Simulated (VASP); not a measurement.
VASP runs on CsCl (space group Pm-3m) share one base input (PBE GGA, plane waves, VASP's PBE PAW potentials (set 64)) and change the settings named in each case.

**KPOINTS**
```
Automatic mesh
0
Gamma
4 4 4
0 0 0
```

**POSCAR**
```
CsCl
4.1159370
  1.0000000000   0.0000000000   0.0000000000
  0.0000000000   1.0000000000   0.0000000000
  0.0000000000   0.0000000000   1.0000000000
Cs Cl
1 1
Cart
  0.0000000000   0.0000000000   0.0000000000
  0.5000000000   0.5000000000   0.5000000000
```

INCAR:
```
SYSTEM = CsCl
PREC = Accurate
ENCUT = 300
EDIFF = 1E-6
NELM = 100
ALGO = Normal
LREAL = .FALSE.
LASPH = .TRUE.
ISMEAR = -1
SIGMA = 0.01
GGA = PE
LMAXMIX = 4
LWAVE = .FALSE.
LCHARG = .FALSE.
ISIF = 2
```

POTCAR, in this order: Cs_sv Cl (PBE.64 set). Program: vasp_std.

Question: The input is changed, and against the base run the pressure is nearly the same; the band gap falls by 0.07 eV. Which change was made?
A) GGA removed, POTCAR Cs_sv Cl (LDA.64 set)
B) GGA_COMPAT = .FALSE., LNONCOLLINEAR = .TRUE., LSORBIT = .TRUE., MAGMOM = 0.0 0.0 0.0 0.0 0.0 0.0, program vasp_ncl
C) KPOINTS 5×5×5 Γ-centred mesh

Answer: B, GGA_COMPAT = .FALSE., LNONCOLLINEAR = .TRUE., LSORBIT = .TRUE., MAGMOM = 0.0 0.0 0.0 0.0 0.0 0.0, program vasp_ncl

At this cut-off the stress carries a Pulay error, which pulls relaxed volumes low. Unless said otherwise, spin-orbit coupling is left out, though it shifts the bands of the heavy elements here.

The structure comes from a computed database's CsCl entry; how it stands against other phases isn't given here. The cell was not relaxed at this level.
